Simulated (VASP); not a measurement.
OSZICAR of a VASP run on BaF₂ (fluorite):

File OSZICAR:
```
       N       E                     dE             d eps       ncg     rms          rms(c)
DAV:   1     0.169144274916E+03    0.16914E+03   -0.15289E+04   640   0.165E+03
DAV:   2    -0.118774887279E+02   -0.18102E+03   -0.17694E+03   824   0.316E+02
DAV:   3    -0.181476724967E+02   -0.62702E+01   -0.62636E+01   824   0.679E+01
DAV:   4    -0.182364001697E+02   -0.88728E-01   -0.88689E-01   864   0.703E+00
DAV:   5    -0.182397303433E+02   -0.33302E-02   -0.33302E-02   840   0.870E-01    0.104E+01
DAV:   6    -0.164557147636E+02    0.17840E+01   -0.89009E+00   640   0.275E+01    0.591E+00
DAV:   7    -0.164756771914E+02   -0.19962E-01   -0.50164E-01   824   0.602E+00    0.317E+00
DAV:   8    -0.164939234383E+02   -0.18246E-01   -0.79012E-02   640   0.324E+00    0.423E-01
DAV:   9    -0.164973141283E+02   -0.33907E-02   -0.31206E-02   744   0.143E+00    0.140E-01
DAV:  10    -0.164996662272E+02   -0.23521E-02   -0.41264E-03   640   0.555E-01    0.955E-02
DAV:  11    -0.164997721030E+02   -0.10588E-03   -0.38728E-04   808   0.180E-01    0.222E-02
DAV:  12    -0.164997748501E+02   -0.27472E-05   -0.26903E-05   672   0.463E-02    0.677E-03
DAV:  13    -0.164997751056E+02   -0.25551E-06   -0.74074E-06   848   0.222E-02
   1 F= -.71761914E+01 E0= -.71761914E+01  d E =-.717619E+01
       N       E                     dE             d eps       ncg     rms          rms(c)
DAV:   1    -0.200152626802E+02   -0.35155E+01   -0.11605E+02   664   0.103E+02    0.206E+01
DAV:   2    -0.154528936122E+02    0.45624E+01   -0.24353E+01   640   0.407E+01    0.343E+00
DAV:   3    -0.151081523391E+02    0.34474E+00   -0.88340E-01   784   0.106E+01    0.190E+00
DAV:   4    -0.150215194861E+02    0.86633E-01   -0.50358E-01   936   0.616E+00    0.624E-01
DAV:   5    -0.150252317769E+02   -0.37123E-02   -0.43121E-02   712   0.157E+00    0.399E-01
DAV:   6    -0.150318043198E+02   -0.65725E-02   -0.30665E-02   768   0.188E+00    0.374E-01
DAV:   7    -0.150300054676E+02    0.17989E-02   -0.10454E-02   672   0.104E+00    0.769E-02
DAV:   8    -0.150300851704E+02   -0.79703E-04   -0.71735E-04   768   0.258E-01    0.232E-02
DAV:   9    -0.150300961598E+02   -0.10989E-04   -0.71878E-05   680   0.773E-02    0.190E-02
DAV:  10    -0.150300963558E+02   -0.19603E-06   -0.64686E-06   832   0.280E-02
   2 F= -.70492229E+01 E0= -.70492229E+01  d E =0.126969E+00
       N       E                     dE             d eps       ncg     rms          rms(c)
DAV:   1    -0.176912350390E+02   -0.26611E+01   -0.38497E+01   656   0.576E+01    0.112E+01
DAV:   2    -0.161765041385E+02    0.15147E+01   -0.70348E+00   640   0.225E+01    0.207E+00
DAV:   3    -0.160617553257E+02    0.11475E+00   -0.22841E-01   696   0.470E+00    0.114E+00
DAV:   4    -0.160355856941E+02    0.26170E-01   -0.18286E-01   992   0.312E+00    0.326E-01
DAV:   5    -0.160360940503E+02   -0.50836E-03   -0.52886E-03   680   0.730E-01    0.196E-01
DAV:   6    -0.160375132975E+02   -0.14192E-02   -0.30764E-03   760   0.610E-01    0.115E-01
DAV:   7    -0.160375022428E+02    0.11055E-04   -0.54612E-04   712   0.227E-01    0.283E-02
DAV:   8    -0.160375184053E+02   -0.16163E-04   -0.45250E-05   688   0.638E-02    0.836E-03
DAV:   9    -0.160375178239E+02    0.58139E-06   -0.36649E-06   808   0.120E-02
   3 F= -.72791934E+01 E0= -.72791934E+01  d E =-.103002E+00
       N       E                     dE             d eps       ncg     rms          rms(c)
DAV:   1    -0.160254451450E+02    0.12073E-01   -0.95876E-03   656   0.920E-01    0.177E-01
DAV:   2    -0.160250660402E+02    0.37910E-03   -0.19234E-03   640   0.363E-01    0.297E-02
DAV:   3    -0.160250371536E+02    0.28887E-04   -0.58762E-05   704   0.799E-02    0.174E-02
DAV:   4    -0.160250308025E+02    0.63511E-05   -0.46206E-05  1024   0.513E-02    0.528E-03
DAV:   5    -0.160250314053E+02   -0.60286E-06   -0.13127E-06   392   0.114E-02
   4 F= -.72792584E+01 E0= -.72792584E+01  d E =-.103067E+00
```

Task: Which electronic solver shows in the log?

Result: It is blocked Davidson (ALGO = Normal, or the opening steps of other solvers). The INCAR had ALGO = Normal.

Task: Can the final energy be trusted as converged?

Result: Self-consistency was reached. It stopped with EDIFF = 1E-6, NELM = 100, NSW = 40 and EDIFFG = -0.02 after 4 ionic steps (PBE GGA, plane waves, VASP's PBE PAW potentials (set 64)). Energy and stress use the plane-wave basis of the starting cell.

The compound is BaF2 in the fluorite structure. This run relaxes it under an external pressure of 30 GPa. Symmetry was kept, so distortions that lower it aren't found.
